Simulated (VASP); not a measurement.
VASP runs on Hf$_{2}$B (space group P6_3/mmc) share one base input (PBE GGA, plane waves, VASP's PBE PAW potentials (set 64)) and change the settings named in each case.

**INCAR**
```
GGA=PE
ENCUT=400
LWAVE=F
EDIFF=1E-6   ! SCF stop (eV)
LREAL=F
ISIF=2
SIGMA=0.1   ! width (eV)
NELM=100   ! most electronic steps
LMAXMIX=6   ! l cut-off of mixed one-centre charges
LCHARG=F
ISMEAR=-1
SYSTEM=Hf2B
LASPH=T   ! aspherical one-centre terms
ALGO=Normal   ! blocked Davidson
PREC=Accurate
```

**POSCAR**
```
Hf2B
1.0
  4.5845890000   0.0000000000   0.0000000000
 -2.2922940000   3.9703700000   0.0000000000
  0.0000000000   0.0000000000   5.6173800000
B Hf
2 4
direct
  0.3333330000   0.6666670000   0.2500000000
  0.6666670000   0.3333330000   0.7500000000
  0.0000000000   0.0000000000   0.0000000000
  0.0000000000   0.0000000000   0.5000000000
  0.3333330000   0.6666670000   0.7500000000
  0.6666670000   0.3333330000   0.2500000000
```

### KPOINTS
```
Automatic mesh
0
Gamma
4 4 3
0 0 0
```

POTCAR, in this order: B Hf_pv (PBE.64 set). Program: vasp_std.

```tsv
change	E(σ→0) (eV/atom)	pressure (GPa)	−TS (eV)
base run	-8.7182	-8.81	-0.1456
GGA = PS	-9.2322	-13.31	-0.1458
GGA_COMPAT = .FALSE., LNONCOLLINEAR = .TRUE., LSORBIT = .TRUE., MAGMOM = 0.0 0.0 0.0 0.0 0.0 0.0 0.0 0.0 0.0 0.0 0.0 0.0 0.0 0.0 0.0 0.0 0.0 0.0, program vasp_ncl	-9.1725	(withheld)	(withheld)
KPOINTS 2×2×2 Γ-centred mesh	-8.6833	-8.22	-0.1961
```

Question: What belongs in the gaps?

Answer: 
- GGA_COMPAT = .FALSE., LNONCOLLINEAR = .TRUE., LSORBIT = .TRUE., MAGMOM = 0.0 0.0 0.0 0.0 0.0 0.0 0.0 0.0 0.0 0.0 0.0 0.0 0.0 0.0 0.0 0.0 0.0 0.0, program vasp_ncl, pressure (GPa): -9.01
- GGA_COMPAT = .FALSE., LNONCOLLINEAR = .TRUE., LSORBIT = .TRUE., MAGMOM = 0.0 0.0 0.0 0.0 0.0 0.0 0.0 0.0 0.0 0.0 0.0 0.0 0.0 0.0 0.0 0.0 0.0 0.0, program vasp_ncl, −TS (eV): -0.1480

Energies of different potentials or functionals have different zeros.  Unless said otherwise, spin-orbit coupling is left out, though it shifts the bands of the heavy elements here. At 400 eV the pressure can carry a Pulay error. The 4×4×3 mesh is coarse for a metal: going to 2×2×2 moves the pressure and −TS by more than spin-orbit coupling does, so the small spin-orbit shifts in these two hold for this mesh only.

Left out are runs that ran out of time, are held back, or changed the cell or the kind of run, fixed moments of cells without a moment, rows past the twelfth, gaps on odd meshes, pressures of charged cells and columns that move by less than the noise.

The structure was generated: Hf2B was put into an ordered model structure, which need not be its known phase. The cell was not relaxed at this level.
